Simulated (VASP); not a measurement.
A hop in V (bcc): Ti into a V vacancy, in a supercell of 53 atoms. Nudged elastic band with 3 images between relaxed ends, without a climbing image, so the barrier is a lower bound. The numbers are results of PBE GGA, VASP's PBE PAW potentials (set 64) (plane waves; VASP 6.6.1), not measurements. Settings: PREC = Normal, LREAL = Auto, ISYM = 0, 400 eV cut-off, 2×2×2 Monkhorst-Pack mesh, first-order Methfessel-Paxton smearing of 0.10 eV, potentials V Ti.

First end (POSCAR):

```
TiV52
1.0
     8.934252    0.000000    0.000000
     0.000000    8.934252    0.000000
     0.000000    0.000000    8.934252
V Ti
52 1
Direct
     0.001599    0.001226    0.001343
     0.336277    0.001030    0.001215
     0.665829    0.998764    0.998858
     0.001446    0.336038    0.001180
     0.001537    0.001065    0.336033
     0.170712    0.170254    0.170391
     0.331745    0.331301    0.998406
     0.331830    0.998128    0.331550
     0.503679    0.169107    0.169401
     0.670168    0.330132    0.998772
     0.670068    0.998655    0.330277
     0.834785    0.166600    0.166574
     0.999098    0.665362    0.998838
     0.998632    0.331353    0.331507
     0.169640    0.503317    0.169322
     0.330609    0.669726    0.998796
     0.999130    0.998713    0.665461
     0.169680    0.169131    0.503505
     0.501723    0.501318    0.150314
     0.668830    0.668495    0.997805
     0.330574    0.998569    0.669902
     0.501725    0.150101    0.501498
     0.670042    0.336706    0.336829
     0.831942    0.500688    0.166727
     0.668887    0.997713    0.668619
     0.831896    0.166575    0.500807
     0.999012    0.669734    0.330213
     0.166914    0.834238    0.166602
     0.998963    0.330169    0.669887
     0.150451    0.501323    0.501486
     0.337196    0.669645    0.336860
     0.501082    0.831585    0.166692
     0.166878    0.166521    0.834510
     0.337123    0.336744    0.669769
     0.653797    0.653282    0.340537
     0.831864    0.831377    0.168960
     0.501026    0.166539    0.831705
     0.653719    0.340429    0.653522
     0.844190    0.498089    0.498204
     0.831823    0.168978    0.831584
     0.998071    0.668498    0.668562
     0.167016    0.831544    0.500810
     0.166946    0.500614    0.831673
     0.340902    0.653205    0.653376
     0.498517    0.843616    0.498254
     0.498548    0.498089    0.843888
     0.652121    0.651755    0.651914
     0.829536    0.829164    0.497037
     0.829506    0.496953    0.829212
     0.169352    0.831416    0.831533
     0.497322    0.829117    0.829269
     0.831704    0.831340    0.831343
     0.368105    0.367712    0.367881
```

Last end:

```
TiV52
1.0
     8.934252    0.000000    0.000000
     0.000000    8.934252    0.000000
     0.000000    0.000000    8.934252
V Ti
52 1
Direct
     0.002271    0.001664    0.001740
     0.336203    0.003712    0.003967
     0.664316    1.001746    1.001764
     0.004171    0.336281    0.004034
     0.004178    0.003677    0.336163
     0.181761    0.181256    0.181482
     0.335062    0.334649    0.989135
     0.334821    0.989085    0.334693
     0.492900    0.179157    0.179271
     0.666637    0.332220    1.001861
     0.666815    1.001707    0.332257
     0.835447    0.164438    0.164717
     1.002311    0.663774    1.001819
     0.989636    0.334493    0.334829
     0.179911    0.492404    0.179487
     0.332612    0.666288    1.001829
     1.002058    1.001758    0.664080
     0.179701    0.179308    0.493039
     0.496290    0.496006    0.164368
     0.666687    0.666227    0.999073
     0.332603    1.001678    0.666278
     0.496324    0.164207    0.496110
     0.683670    0.331858    0.332018
     0.834750    0.502844    0.163402
     0.666623    0.999078    0.666377
     0.834796    0.163224    0.502893
     1.002130    0.666391    0.332363
     0.164877    0.835104    0.164537
     1.002099    0.332299    0.666384
     0.164615    0.495868    0.495857
     0.332269    0.683484    0.332069
     0.503377    0.834359    0.163257
     0.164779    0.164348    0.835100
     0.332288    0.331771    0.683771
     0.664666    0.664128    0.329367
     0.834401    0.834013    0.167441
     0.503214    0.163080    0.834335
     0.664495    0.329412    0.664137
     0.835571    0.501836    0.501907
     0.834515    0.167476    0.834084
     0.999319    0.666249    0.666398
     0.163550    0.834273    0.503031
     0.163627    0.502969    0.834633
     0.329842    0.664013    0.664358
     0.502305    0.834928    0.501927
     0.502288    0.501851    0.835353
     0.663737    0.663453    0.663809
     0.832430    0.832108    0.497050
     0.832578    0.496956    0.832230
     0.167666    0.833943    0.834200
     0.497349    0.832225    0.832250
     0.832517    0.832026    0.832294
     0.467377    0.467104    0.467052
```

Task: Predict the energy profile and the barrier.

Result: 
| image | path length (Å) | E − E(first end) (eV) |
|---|---|---|
| 0 | 0.00 | 0.000 |
| 1 | 0.64 | 0.062 |
| 2 | 1.27 | 0.235 |
| 3 | 1.90 | 0.051 |
| 4 | 2.52 | 0.001 |
The highest image is number 2 (counting the first end as 0), 1.27 Å along the path. The barrier is 0.23 eV forward and 0.23 eV back; the ends differ by 0.00 eV.

The cell is a supercell with a defect, built from V (bcc): Ti into a V vacancy. The run is not spin-polarised, so no magnetic state was tried. The run is not spin-polarised, so no state with unpaired spins was tried.
